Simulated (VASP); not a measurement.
Input:

```xyz
2
Lattice="0.0000 3.2497 3.1489 3.2323 0.0000 3.1489 3.2323 3.2497 0.0000" Properties=species:S:1:pos:R:3 pbc="T T T"
Sn     0.0000     0.0000     0.0000
Te     3.3115     3.2497     3.1489
```

Calculation: PBE GGA, VASP's PBE PAW potentials (set 64) (plane waves; VASP). Numerical set-up: 400 eV cut-off, 7×7×7 Γ-centred mesh, Gaussian smearing of 0.050 eV, potentials Sn_d Te.

**Question.** Give the stress tensor in GPa (positive for a compressed cell).

**Answer.** 
```
-0.89   0.00   0.00
 0.00  -1.57   0.00
 0.00   0.00   2.07
```
The pressure is its mean diagonal, -0.13 GPa.

The compound is SnTe in the rock salt structure, which distorts at low temperature. The cell was not relaxed at this level, atoms are displaced from their ideal sites.
